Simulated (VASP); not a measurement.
Output of a VASP run:

### OUTCAR
```
 ion  position               nearest neighbor table
   1  0.500  0.500  0.500-   2 2.81   2 2.81   2 2.81   2 2.81
   2  0.750  0.750  0.750-   1 2.81   1 2.81   1 2.81   1 2.81
  LATTYP: Found a face centered cubic cell.
 ALAT       =     6.4890000000
 Subroutine PRICEL returns:
 Original cell was already a primitive cell.
 Subroutine GETGRP returns: Found 48 space group operations
The static configuration has the point symmetry T_d .
 The point group associated with its full space group is O_h .
The dynamic configuration has the point symmetry T_d .
 Subroutine INISYM returns: Found 48 space group operations
 Subroutine IBZKPT returns following result:
 Found     16 irreducible k-points:

 Following reciprocal coordinates:
            Coordinates               Weight
  0.000000  0.000000  0.000000      1.000000
  0.166667  0.000000  0.000000      8.000000
  0.333333  0.000000  0.000000      8.000000
  0.500000  0.000000  0.000000      4.000000
  0.166667  0.166667  0.000000      6.000000
  0.333333  0.166667  0.000000     24.000000
  0.500000  0.166667  0.000000     24.000000
 -0.333333  0.166667  0.000000     24.000000
 -0.166667  0.166667  0.000000     12.000000
  0.333333  0.333333  0.000000      6.000000
  0.500000  0.333333  0.000000     24.000000
 -0.333333  0.333333  0.000000     12.000000
  0.500000  0.500000  0.000000      3.000000
  0.500000  0.333333  0.166667     24.000000
 -0.333333  0.333333  0.166667     24.000000
 -0.333333  0.500000  0.166667     12.000000
   k-points           NKPTS =     16   k-points in BZ     NKDIM =     16   number of bands    NBANDS=     18
   number of dos      NEDOS =    301   number of ions     NIONS =      2
   total plane-waves  NPLWV =  46656
   dimension x,y,z NGX =    36 NGY =   36 NGZ =   36
   dimension x,y,z NGXF=    72 NGYF=   72 NGZF=   72
   ions per type =               2
   PREC   = accura    normal or accurate (medium, high low for compatibility)
   ISTART =      0    job   : 0-new  1-cont  2-samecut
   ICHARG =      2    charge: 1-file 2-atom 10-const
   ISPIN  =      1    spin polarized calculation?
   LNONCOLLINEAR =      F non collinear calculations
   LSORBIT =      F    spin-orbit coupling
   INIWAV =      1    electr: 0-lowe 1-rand  2-diag
   ENCUT  =  480.0 eV  35.28 Ry    5.94 a.u.   8.20  8.20  8.20*2*pi/ulx,y,z
   NELM   =    100;   NELMIN=  2; NELMDL= -5     # of ELM steps
   EDIFF  = 0.1E-05   stopping-criterion for ELM
   LREAL  =      F    real-space projection
   NLSPLINE    = F    spline interpolate recip. space projectors
   LMAXMIX     =    4 max onsite mixed and CHGCAR
   VOSKOWN=      0    Vosko Wilk Nusair interpolation
   EDIFFG = -.1E-01   stopping-criterion for IOM
   NSW    =     60    number of steps for IOM
   NBLOCK =      1;   KBLOCK =     60    inner block; outer block
   IBRION =      2    ionic relax: 0-MD 1-quasi-New 2-CG
   NFREE  =      1    steps in history (QN), initial steepest desc. (CG)
   ISIF   =      3    stress and relaxation
   ISYM   =      2    0-nonsym 1-usesym 2-fastsym
   TEIN   =    0.0    initial temperature
   TEBEG  =    0.0;   TEEND  =   0.0 temperature during run
   SMASS  =  -3.00    Nose mass-parameter (am)
   PSTRESS=    0.0 pullay stress
   NELECT =      28.0000    total number of electrons
   EFERMI =   0.00;   METHOD = LEGACY
   ISMEAR =     0;   SIGMA  =   0.05  broadening in eV -4-tet -1-fermi 0-gaus
   IALGO  =     38    algorithm
   LDIAG  =      T    sub-space diagonalisation (order eigenvalues)
   IMIX   =      4    mixing-type and parameters
     AMIX     =   0.40;   BMIX     =  1.00
     AMIX_MAG =   1.60;   BMIX_MAG =  1.00
     AMIN     =   0.10
   GGA     = PE    functional components
   VOSKOWN =     0    Vosko Wilk Nusair interpolation
   LHFCALC =     F    Hartree Fock is set to
   LHFONE  =     F    Hartree Fock one center treatment
   AEXX    =    0.0000 exact exchange contribution
   IVDW    =     0    specifies the selected vdW correction
   LEPSILON=     F    determine dielectric tensor
...
```

OSZICAR:
```
       N       E                     dE             d eps       ncg     rms          rms(c)
DAV:   1     0.207797814254E+03    0.20780E+03   -0.14995E+04   576   0.221E+03
DAV:   2     0.112889988221E+02   -0.19651E+03   -0.19431E+03   576   0.432E+02
DAV:   3    -0.710355037056E+01   -0.18393E+02   -0.18216E+02   656   0.142E+02
DAV:   4    -0.765360890585E+01   -0.55006E+00   -0.54840E+00   664   0.277E+01
DAV:   5    -0.767005263952E+01   -0.16444E-01   -0.16442E-01   720   0.459E+00    0.326E+00
DAV:   6    -0.762673281322E+01    0.43320E-01   -0.29706E-02   708   0.227E+00    0.192E+00
DAV:   7    -0.760579069662E+01    0.20942E-01   -0.53874E-02   628   0.264E+00    0.175E-01
DAV:   8    -0.760774778541E+01   -0.19571E-02   -0.62396E-03   614   0.104E+00    0.525E-02
DAV:   9    -0.760806894403E+01   -0.32116E-03   -0.50880E-04   662   0.225E-01    0.213E-02
DAV:  10    -0.760809680782E+01   -0.27864E-04   -0.57635E-05   700   0.520E-02    0.594E-03
DAV:  11    -0.760810080705E+01   -0.39992E-05   -0.55282E-06   472   0.252E-02    0.126E-03
DAV:  12    -0.760810069987E+01    0.10718E-06   -0.57538E-07   472   0.989E-03
   1 F= -.76081007E+01 E0= -.76078331E+01  d E =-.760810E+01
       N       E                     dE             d eps       ncg     rms          rms(c)
DAV:   1    -0.106027026834E+02   -0.29946E+01   -0.74735E+01   628   0.168E+02    0.895E+00
DAV:   2    -0.828995031668E+01    0.23128E+01   -0.38587E+00   724   0.340E+01    0.419E+00
DAV:   3    -0.768531547903E+01    0.60463E+00   -0.20572E+00   750   0.229E+01    0.551E-01
DAV:   4    -0.765914443905E+01    0.26171E-01   -0.11684E-01   738   0.474E+00    0.224E-01
DAV:   5    -0.765554153709E+01    0.36029E-02   -0.62079E-03   750   0.121E+00    0.743E-02
DAV:   6    -0.765525940920E+01    0.28213E-03   -0.92426E-04   670   0.315E-01    0.228E-02
DAV:   7    -0.765526275867E+01   -0.33495E-05   -0.23571E-05   716   0.478E-02    0.773E-03
DAV:   8    -0.765527401687E+01   -0.11258E-04   -0.18072E-05   454   0.204E-02    0.421E-03
DAV:   9    -0.765527396123E+01    0.55641E-07   -0.24867E-06   464   0.270E-02
   2 F= -.76552740E+01 E0= -.76550049E+01  d E =-.471733E-01
       N       E                     dE             d eps       ncg     rms          rms(c)
DAV:   1    -0.784400629449E+01   -0.18873E+00   -0.39954E+00   638   0.332E+01    0.229E+00
DAV:   2    -0.769516904355E+01    0.14884E+00   -0.27600E-01   724   0.895E+00    0.102E+00
DAV:   3    -0.766172655524E+01    0.33442E-01   -0.10147E-01   744   0.520E+00    0.152E-01
DAV:   4    -0.766006657670E+01    0.16600E-02   -0.38207E-03   610   0.773E-01    0.361E-02
DAV:   5    -0.765998463998E+01    0.81937E-04   -0.19434E-04   794   0.126E-01    0.180E-02
DAV:   6    -0.765998189334E+01    0.27466E-05   -0.27529E-05   578   0.711E-02    0.851E-03
DAV:   7    -0.765998417501E+01   -0.22817E-05   -0.19132E-06   512   0.962E-03    0.149E-03
DAV:   8    -0.765998431461E+01   -0.13960E-06   -0.97716E-07   438   0.569E-03
   3 F= -.76599843E+01 E0= -.76597231E+01  d E =-.518836E-01
```

OUTCAR:
```
------------------------ aborting loop because EDIFF is reached ----------------------------------------
  FORCE on cell =-STRESS in cart. coord.  units (eV):
  Direction    XX          YY          ZZ          XY          YZ          ZX
  --------------------------------------------------------------------------------------
  Total       -0.0015268     -0.0015268     -0.0015268      0.0000000      0.0000000      0.0000000
  in kB       -0.0331909     -0.0331909     -0.0331909      0.0000000      0.0000000      0.0000000
  external PRESSURE =      -0.0331909 kB  Pullay stress =       0.0000000 kB
  volume of cell :       73.70
      direct lattice vectors                 reciprocal lattice vectors
     0.000000000  3.327736353  3.327736353    -0.150252288  0.150252288  0.150252288
     3.327736353  0.000000000  3.327736353     0.150252288 -0.150252288  0.150252288
     3.327736353  3.327736353  0.000000000     0.150252288  0.150252288 -0.150252288
 POSITION                                       TOTAL-FORCE (eV/Angst)
 -----------------------------------------------------------------------------------
      3.32774      3.32774      3.32774         0.000000      0.000000      0.000000
      4.99160      4.99160      4.99160        -0.000000     -0.000000     -0.000000
 -----------------------------------------------------------------------------------
    total drift:                                0.000000      0.000000      0.000000
  FREE ENERGIE OF THE ION-ELECTRON SYSTEM (eV)
  ---------------------------------------------------
  free  energy   TOTEN  =        -7.6599843146 eV

  energy  without entropy=       -7.6594618598  energy(sigma->0) =       -7.65972309

 reached required accuracy - stopping structural energy minimisation
```
(Selected blocks of OUTCAR.)

File POSCAR:
```
Sn
1
    0.0000000000     3.2445000000     3.2445000000
    3.2445000000     0.0000000000     3.2445000000
    3.2445000000     3.2445000000     0.0000000000
Sn
2
Direct
  0.5000000000   0.5000000000   0.5000000000
  0.7500000000   0.7500000000   0.7500000000
```

Q: Write an INCAR and KPOINTS that could have produced this output.

A: This is not unique; one that fits is the input of the run itself, PBE GGA, plane waves, VASP's PBE PAW potentials (set 64).

File KPOINTS:
```
kpoints
0
gamma
6 6 6
```

**INCAR**
```
NELM=100
IBRION=2   ! conjugate gradients
LMAXMIX=4
LWAVE=.False.
ALGO=Normal   ! blocked Davidson
ENCUT=480   ! plane-wave cut-off (eV)
LCHARG=.False.
NSW=60   ! most ionic steps
ISMEAR=0
SYSTEM=Sn
LASPH=.True.   ! aspherical one-centre terms
SIGMA=0.05   ! width (eV)
EDIFF=1E-6
LREAL=.False.
EDIFFG=-0.01   ! ionic stop
GGA=PE   ! PBE
ISIF=3   ! ions, shape and volume
PREC=Accurate
```

POTCAR, in this order: Sn_d (PBE.64 set). Program: vasp_std.

Energy and stress use the plane-wave basis of the starting cell.

The compound is Sn in the diamond structure, grey tin, stable below 13 °C. This run relaxes it. Symmetry was kept, so distortions that lower it aren't found.
